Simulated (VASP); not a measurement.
Given:

```
CELL_PARAMETERS angstrom
      4.10252     0.00000     0.00000
      0.00000     4.10252     0.00000
      0.00000     0.00000     4.10252
ATOMIC_POSITIONS crystal
  Rb 0.50000 0.50000 0.50000
  Au 0.00000 0.00000 0.00000
```

The numbers are results of r2SCAN meta-GGA, VASP's PBE PAW potentials (set 64) (plane waves; VASP 6.6.1), not measurements. Numerical set-up: 400 eV cut-off, 12×12×12 Γ-centred mesh, Gaussian smearing of 0.010 eV, potentials Rb_sv Au.

Unless said otherwise, spin-orbit coupling is left out, though it shifts the bands of the heavy elements here.

### Question
Estimate the energy per atom (σ→0), band gap (on the k-mesh) with the smallest direct gap where there is one.

### Answer

The band gap (on the k-mesh) is 0.56 eV and the smallest direct gap (on the k-mesh) is 1.93 eV. The energy per atom (σ→0) is -32.568 eV/atom.

The structure comes from a computed database's RbAu entry (Pm-3m); how it stands against other phases isn't given here. It was relaxed first.
